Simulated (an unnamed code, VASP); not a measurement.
# SnO2 (SnO2 (110), 5 units): VASP beside the unnamed code

Aim: how closely do two programs agree when they are given the same cell, functional and k mesh? Of the first pair: The structure shown is the start of the unnamed-code relaxation below; VASP solves that cell, so the two are compared at the walk's first step.

Program: the unnamed code. Level of theory: plane waves, with VASP 6.6.1 beside it; PBE. Results are calculated unless marked as measured.

**1. Starting point**

The cell holds 30 atoms: 20 O and 10 Sn. Cell: a = 3.186 Å, b = 6.699 Å, c = 33.984 Å, α = 90.0°, β = 90.0°, γ = 90.0°. It derives from SnO2 (rutile SnO2). Vacuum lies along c.

**2. The unnamed code: relaxation, PBE**

The unnamed code runs on its default PAW (the set named soft_2) files.

The two programs are compared at the cell with which this relaxation starts, whose forces are those of its first step.

input.yaml

```yaml
crystal:
  lattice:
    - [3.186, 0.0, 0.0]
    - [0.0, 6.69912964, 0.0]
    - [0.0, 0.0, 33.9841233329]
  atoms:
    - { symbol: O, position: [0.0, 0.5, 0.2648295474] }
    - { symbol: Sn, position: [0.0, 0.0, 0.3028747254] }
    - { symbol: Sn, position: [0.5, 0.5, 0.3028747254] }
    - { symbol: O, position: [0.5, 0.807, 0.3028747254] }
    - { symbol: O, position: [0.5, 0.193, 0.3028747254] }
    - { symbol: O, position: [0.0, 0.5, 0.3409199034] }
    - { symbol: O, position: [0.0, 0.0, 0.3633921847] }
    - { symbol: Sn, position: [0.0, 0.5, 0.4014373627] }
    - { symbol: Sn, position: [0.5, 0.0, 0.4014373627] }
    - { symbol: O, position: [0.5, 0.307, 0.4014373627] }
    - { symbol: O, position: [0.5, 0.693, 0.4014373627] }
    - { symbol: O, position: [0.0, 0.0, 0.4394825407] }
    - { symbol: O, position: [0.0, 0.5, 0.461954822] }
    - { symbol: Sn, position: [0.0, 0.0, 0.5] }
    - { symbol: Sn, position: [0.5, 0.5, 0.5] }
    - { symbol: O, position: [0.5, 0.807, 0.5] }
    - { symbol: O, position: [0.5, 0.193, 0.5] }
    - { symbol: O, position: [0.0, 0.5, 0.538045178] }
    - { symbol: O, position: [0.0, 0.0, 0.5605174593] }
    - { symbol: Sn, position: [0.0, 0.5, 0.5985626373] }
    - { symbol: Sn, position: [0.5, 0.0, 0.5985626373] }
    - { symbol: O, position: [0.5, 0.307, 0.5985626373] }
    - { symbol: O, position: [0.5, 0.693, 0.5985626373] }
    - { symbol: O, position: [0.0, 0.0, 0.6366078153] }
    - { symbol: O, position: [0.0, 0.5, 0.6590800966] }
    - { symbol: Sn, position: [0.0, 0.0, 0.6971252746] }
    - { symbol: Sn, position: [0.5, 0.5, 0.6971252746] }
    - { symbol: O, position: [0.5, 0.807, 0.6971252746] }
    - { symbol: O, position: [0.5, 0.193, 0.6971252746] }
    - { symbol: O, position: [0.0, 0.5, 0.7351704526] }
kpoints:
  mp_grid: { grid: [10, 6, 1] }
hamiltonian:
  xc: pbe
scf:
  occupations: { method: fermi_dirac, width: 0.03 }
  convergence: { dr2_threshold: 1.0e-09 }
efield:
  axis: 3
  dipole_correction: true
  ramp_position: 0.97
  ramp_width: 0.06
relax:
  f_tol: 0.003
  max_steps: 100
output:
  write_potential: true
  write_density: true
  volumetric_format: npy
```

Started as:

```bash
$ dft run input.yaml --threads 4 --pin off --max-ram 16384MiB --backend cpu --events-out ev --progress --plain --runs-dir out
```

Numbers of over 12 decimals in the logs are rounded to 6 here.

Output:

```text
Engine: dft, aarch64-unknown-linux-gnu
Pseudopotentials: kind: paw
Pseudopotential: O, paw, valence charge 6, recommended cutoff 420 eV (normal), O.paw
Pseudopotential: Sn, paw, valence charge 14, recommended cutoff 420 eV (normal), Sn.paw
Functional definition: PBE
  parameter kappa = 0.804
  parameter beta = 0.066725
  exchange = pbe_x(kappa = kappa, mu = beta*pi^2/3)
  correlation = pbe_c(beta = beta)
Crystal: 30 atoms, lattice volume = 725.338 Å³
Basis set: ecut = 420 eV, 14209 PW (Γ), exchange–correlation on 48×90×480 points (8 copies of the dense FFT grid, shifted against one another)
Bands: 160, of which v1, the nominal top of the filled ones, is band 130 counted from 1 (129 counted from 0)
Symmetry: 4 space group operations
k-points: 24 of 60
Non-local potential: O, projectors of the file, l = 0: 2, l = 1: 2, l = 2: 1
Non-local potential: Sn, projectors of the file, l = 0: 2, l = 1: 2, l = 2: 2, l = 3: 2
PAW form: soft (Blöchl's): semilocal exchange-correlation on the pseudo side does not see the compensation charge
PAW one-centre angular grid: O, 110 points (default); XC on 64 Gauss nodes
PAW one-centre angular grid: Sn, 590 points (default); XC on 64 Gauss nodes
Initial density: superposition of atomic densities (neutral atoms: chi_scale 0, normalization atom), corrected by the library's trained network
Initial wavefunctions: pseudopotential atomic-orbital guess
Functional: x = pbe(κ = 0.804, μ = 0.219515), c = pbe(β = 0.066725)
SCF iter   1: F=—  HF=-71585.561493 eV  |F-HF|=—  |Δ(HF+E_count)|=         —  Δρ=3.10e-3  dr2=1.22e-1  ethr=1.77e-3  p=0.000 e·Å  D=1.29e-13 V/Å  ΔV_dip=-0.00 eV  dr2_dipole=4.86e-9  V_vac-E_F(+/−)=6.46/6.46 eV  ⟨swp⟩=7.3  Hψ=16896  notcnv=0  defer=238
efield: sawtooth ramp at fractional position 0.9700 (set: `efield.ramp_position`, or a place that a band, a saddle search or an elastic batch's reference lends), width 0.0600; the density the first Hamiltonian is built on has a dipole p = 0.000 e·Å; the dipole correction subtracts the counter field D = 1.29e-13 V/Å, which shifts the + side's vacuum level by -0.00 eV against the − side's; the planar-averaged density in the ramp window peaks in size at 1.1e-6 e/Å³
preconditioner: auto → Resta (q_TF=auto, 2.299 Å⁻¹)  ε∞=2.4  [insulator: Δε(μ)=0.619 eV  Ē_g=18.990 eV  σ=0.030 eV  W_gap=1.00  n_scr=154 (ndim 8)  ℏωp=22.2 eV  f_vac=0.490  D(μ)=0.00/eV (n_scr^D=0)  ε∞_Penn≈2.4  vacuum switching on, ρ_ref=2.6e-2 e/Å³]
SCF iter   2: F=—  HF=-71585.570996 eV  |F-HF|=—  |Δ(HF+E_count)|=   9.50e-3  Δρ=3.69e-3  dr2=1.13e-1  ethr=4.70e-5  p=-0.000 e·Å  D=-1.08e-5 V/Å  ΔV_dip=0.00 eV  dr2_dipole=5.32e-9  V_vac-E_F(+/−)=6.48/6.48 eV  ⟨swp⟩=3.0  Hψ=7826  notcnv=0  defer=560
SCF iter   3: F=—  HF=-71585.555372 eV  |F-HF|=—  |Δ(HF+E_count)|=   1.56e-2  Δρ=8.47e-4  dr2=4.94e-3  ethr=4.33e-5  p=-0.000 e·Å  D=-5.12e-6 V/Å  ΔV_dip=0.00 eV  dr2_dipole=2.61e-10  V_vac-E_F(+/−)=6.52/6.52 eV  ⟨swp⟩=2.0  Hψ=4924  notcnv=0  defer=560
SCF iter   4: F=—  HF=-71585.556234 eV  |F-HF|=—  |Δ(HF+E_count)|=   8.62e-4  Δρ=3.50e-4  dr2=8.08e-4  ethr=1.90e-6  p=0.000 e·Å  D=4.55e-7 V/Å  ΔV_dip=-0.00 eV  dr2_dipole=5.78e-10  V_vac-E_F(+/−)=6.54/6.54 eV  ⟨swp⟩=2.2  Hψ=6148  notcnv=0  defer=553
SCF iter   5: F=—  HF=-71585.556235 eV  |F-HF|=—  |Δ(HF+E_count)|=   8.29e-7  Δρ=1.03e-4  dr2=7.71e-5  ethr=3.11e-7  p=0.000 e·Å  D=4.55e-6 V/Å  ΔV_dip=-0.00 eV  dr2_dipole=2.41e-9  V_vac-E_F(+/−)=6.55/6.55 eV  ⟨swp⟩=2.0  Hψ=4903  notcnv=0  defer=553
SCF iter   6: F=—  HF=-71585.556574 eV  |F-HF|=—  |Δ(HF+E_count)|=   3.40e-4  Δρ=4.85e-5  dr2=1.41e-5  ethr=2.97e-8  p=-0.000 e·Å  D=-1.09e-5 V/Å  ΔV_dip=0.00 eV  dr2_dipole=1.98e-8  V_vac-E_F(+/−)=6.55/6.55 eV  ⟨swp⟩=2.8  Hψ=6515  notcnv=0  defer=553
SCF iter   7: F=—  HF=-71585.556381 eV  |F-HF|=—  |Δ(HF+E_count)|=   1.94e-4  Δρ=2.31e-5  dr2=3.14e-6  ethr=5.43e-9  p=0.000 e·Å  D=1.20e-5 V/Å  ΔV_dip=-0.00 eV  dr2_dipole=2.33e-8  V_vac-E_F(+/−)=6.55/6.55 eV  ⟨swp⟩=3.2  Hψ=6110  notcnv=0  defer=553
SCF iter   8: F=—  HF=-71585.556381 eV  |F-HF|=—  |Δ(HF+E_count)|=   6.74e-7  Δρ=1.02e-5  dr2=6.97e-7  ethr=1.21e-9  p=-0.000 e·Å  D=-1.24e-5 V/Å  ΔV_dip=0.00 eV  dr2_dipole=2.49e-8  V_vac-E_F(+/−)=6.55/6.55 eV  ⟨swp⟩=2.2  Hψ=4997  notcnv=0  defer=553
SCF iter   9: F=—  HF=-71585.556382 eV  |F-HF|=—  |Δ(HF+E_count)|=   5.10e-7  Δρ=7.75e-6  dr2=5.00e-7  ethr=2.68e-10  p=0.000 e·Å  D=1.43e-5 V/Å  ΔV_dip=-0.00 eV  dr2_dipole=3.03e-8  V_vac-E_F(+/−)=6.55/6.55 eV  ⟨swp⟩=3.0  Hψ=5189  notcnv=0  defer=553
SCF iter  10: F=—  HF=-71585.556382 eV  |F-HF|=—  |Δ(HF+E_count)|=   2.89e-8  Δρ=1.58e-6  dr2=1.16e-8  ethr=1.92e-10  p=0.000 e·Å  D=5.27e-7 V/Å  ΔV_dip=-0.00 eV  dr2_dipole=1.80e-11  V_vac-E_F(+/−)=6.55/6.55 eV  ⟨swp⟩=2.0  Hψ=4774  notcnv=0  defer=553
[...]
k-point 0: bands = [... 126 lower, 0.7315, 0.7316, 1.1340, 1.1409, 1.9849, 2.4067, 3.0692, 3.9248, ... 26 higher]
  k-point 1: bands = [... 126 lower, 0.7341, 0.7342, 1.0799, 1.0892, 2.2669, 2.5861, 3.1999, 4.0192, ... 26 higher]
  k-point 2: bands = [... 126 lower, 0.7395, 0.7396, 0.9782, 0.9854, 2.8488, 2.9752, 3.5434, 4.2585, ... 26 higher]
  k-point 23: bands = [... 126 lower, 0.8222, 0.8630, 1.1156, 1.1173, 5.2592, 5.2655, 6.1825, 6.3476, ... 26 higher]
--- Relaxed structure (7 steps of the walk, 7 accepted, 0 SCFs on fresh bases) ---
  F+E_penalty+E_count = -71586.80670531 eV   max|allowed force component| = 4.926e-4 eV/Å
  atoms:
    - { symbol: O, position: [0, 0.5, 0.256655] }
    - { symbol: Sn, position: [0, 0, 0.301614] }
    - { symbol: Sn, position: [0.5, 0.5, 0.292007] }
    - { symbol: O, position: [0.5, 0.814160, 0.292614] }
    - { symbol: O, position: [0.5, 0.185840, 0.292614] }
    - { symbol: O, position: [0, 0.5, 0.335808] }
    - { symbol: O, position: [0, 0, 0.360852] }
    - { symbol: Sn, position: [0, 0.5, 0.396887] }
    - { symbol: Sn, position: [0.5, 0, 0.400841] }
    - { symbol: O, position: [0.5, 0.303933, 0.398810] }
    - { symbol: O, position: [0.5, 0.696067, 0.398810] }
    - { symbol: O, position: [0, 0, 0.438893] }
    - { symbol: O, position: [0, 0.5, 0.460116] }
    - { symbol: Sn, position: [0, 0, 0.500000] }
    - { symbol: Sn, position: [0.5, 0.5, 0.500000] }
    - { symbol: O, position: [0.5, 0.806771, 0.500000] }
    - { symbol: O, position: [0.5, 0.193229, 0.500000] }
    - { symbol: O, position: [0, 0.5, 0.539884] }
    - { symbol: O, position: [0, 0, 0.561107] }
    - { symbol: Sn, position: [0, 0.5, 0.603113] }
    - { symbol: Sn, position: [0.5, 0, 0.599159] }
    - { symbol: O, position: [0.5, 0.303933, 0.601190] }
    - { symbol: O, position: [0.5, 0.696067, 0.601190] }
    - { symbol: O, position: [0, 0, 0.639148] }
    - { symbol: O, position: [0, 0.5, 0.664192] }
    - { symbol: Sn, position: [0, 0, 0.698386] }
    - { symbol: Sn, position: [0.5, 0.5, 0.707993] }
    - { symbol: O, position: [0.5, 0.814160, 0.707386] }
    - { symbol: O, position: [0.5, 0.185840, 0.707386] }
    - { symbol: O, position: [0, 0.5, 0.743345] }
```

Run time: 13 min. Hardware: 4 threads of Arm Neoverse V1, shared host; peak memory 3.4 GiB.

[end of part 1 of 3]

[Lines on the potential files, build, host, timing and source positions are cut from VASP's logs without a mark.]

[Logs are printed without paths, hosts, clocks, repeated set-up lines and the standing remarks that a program may print on its own settings, such as how far it seeks lower states.]

[Hosts, paths, dates, database ids (printed as entryN), source tags and the programs' standing remarks are cut or masked in the printed files.]

[VASP runs that did not converge can be left out without a line of their own.]
